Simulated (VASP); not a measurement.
These are vdW-DF-cx, VASP's PBE PAW potentials (set 64) (plane waves; VASP 6.6.1) values and carry that method's errors.

Input for VASP

KPOINTS:
```
k-points along high-symmetry lines
15
Line-mode
Reciprocal
  0.000000   0.000000   0.000000 ! GAMMA
  0.500000   0.000000   0.500000 ! X

  0.500000   0.000000   0.500000 ! X
  0.625000   0.250000   0.625000 ! U

  0.375000   0.375000   0.750000 ! K
  0.000000   0.000000   0.000000 ! GAMMA

  0.000000   0.000000   0.000000 ! GAMMA
  0.500000   0.500000   0.500000 ! L

  0.500000   0.500000   0.500000 ! L
  0.500000   0.250000   0.750000 ! W

  0.500000   0.250000   0.750000 ! W
  0.500000   0.000000   0.500000 ! X
```

**POSCAR**
```
TiC
1
    0.0000000000     2.1540272077     2.1540272077
    2.1540272077     0.0000000000     2.1540272077
    2.1540272077     2.1540272077     0.0000000000
Ti C
1 1
Direct
  0.0000000000   0.0000000000   0.0000000000
  0.5000000000   0.5000000000   0.5000000000
```

**INCAR**
```
SYSTEM = TiC
PREC = Accurate
ENCUT = 520
EDIFF = 1E-7
NELM = 100
ALGO = Normal
LREAL = .FALSE.
LASPH = .TRUE.
ISMEAR = 0
SIGMA = 0.05
GGA = CX
LUSE_VDW = .TRUE.
AGGAC = 0.0
LMAXMIX = 4
LWAVE = .FALSE.
LCHARG = .FALSE.
LORBIT = 11
ICHARG = 11
```

POTCAR, in this order: Ti_sv C (PBE.64 set). Program: vasp_std. Read from the step before: CHGCAR.

Output of the run:

File OSZICAR:
```
       N       E                     dE             d eps       ncg     rms          rms(c)
DAV:   1     0.119934785412E+03    0.11993E+03   -0.87316E+03  2164   0.163E+03
DAV:   2    -0.439414296783E+01   -0.12433E+03   -0.11920E+03  2260   0.378E+02
DAV:   3    -0.121657423057E+02   -0.77716E+01   -0.72930E+01  3068   0.895E+01
DAV:   4    -0.124035928126E+02   -0.23785E+00   -0.22935E+00  2712   0.142E+01
DAV:   5    -0.124129338373E+02   -0.93410E-02   -0.93394E-02  3072   0.233E+00
DAV:   6    -0.124131008796E+02   -0.16704E-03   -0.16704E-03  2624   0.265E-01
DAV:   7    -0.124131068937E+02   -0.60141E-05   -0.60149E-05  3124   0.352E-02
DAV:   8    -0.124131069941E+02   -0.10037E-06   -0.99037E-07  2196   0.373E-03
DAV:   9    -0.124131069945E+02   -0.35857E-09   -0.12088E-08  1500   0.549E-04
   1 F= -.12413107E+02 E0= -.12412342E+02  d E =-.153061E-02
```

File OUTCAR:
```
 val. band max:        9.8361852663   @ k =   0.5000   0.0536   0.5536

 cond. band min:       9.8529833641   @ k =   0.0714   0.0000   0.0714



 k-point     1 :       0.0000    0.0000    0.0000
  band No.  band energies     occupation
      1     -46.7930      2.00000
      2     -22.9392      2.00000
      3     -22.9392      2.00000
      4     -22.9392      2.00000
      5      -2.8933      2.00000
      6      10.2029      0.00000
      7      10.2029      0.00000
      8      10.2029      0.00000
      9      11.2351      0.00000
     10      11.2351      0.00000
     11      11.2353      0.00000
     12      11.2614      0.00000

 k-point     2 :       0.0357    0.0000    0.0357
  band No.  band energies     occupation
      1     -46.7917      2.00000
      2     -22.9456      2.00000
      3     -22.9414      2.00000
      4     -22.9414      2.00000
      5      -2.8540      2.00000
      6      10.0865      0.00000
      7      10.0865      0.00000
      8      10.1648      0.00000
      9      10.3473      0.00000
     10      11.2732      0.00000
     11      11.3856      0.00000
     12      11.3856      0.00000

 k-point     3 :       0.0714    0.0000    0.0714
  band No.  band energies     occupation
      1     -46.7877      2.00000
      2     -22.9646      2.00000
      3     -22.9481      2.00000
      4     -22.9481      2.00000
      5      -2.7383      2.00000
      6       9.4580      2.00000
      7       9.8530      0.90292
      8       9.8530      0.90284
      9      10.0542      0.00000
     10      11.3080      0.00000
     11      11.7180      0.00000
     12      11.7180      0.00000

 k-point     4 :       0.1071    0.0000    0.1071
  band No.  band energies     occupation
      1     -46.7814      2.00000
      2     -22.9949      2.00000
      3     -22.9588      2.00000
      4     -22.9588      2.00000
      5      -2.5525      2.00000
      6       8.6071      2.00000
      7       9.6160      2.00000
...
```

The density is held fixed in this step, so its total energy and stress have no physical meaning. TiC comes out as a metal here: the "val. band max" and "cond. band min" lines only give the sampled levels next to the Fermi level, not the edges of a gap. That Fermi level and the occupations come from the k-points on the path, not from a uniform mesh.

The compound is TiC in the rock salt structure. It was relaxed first.
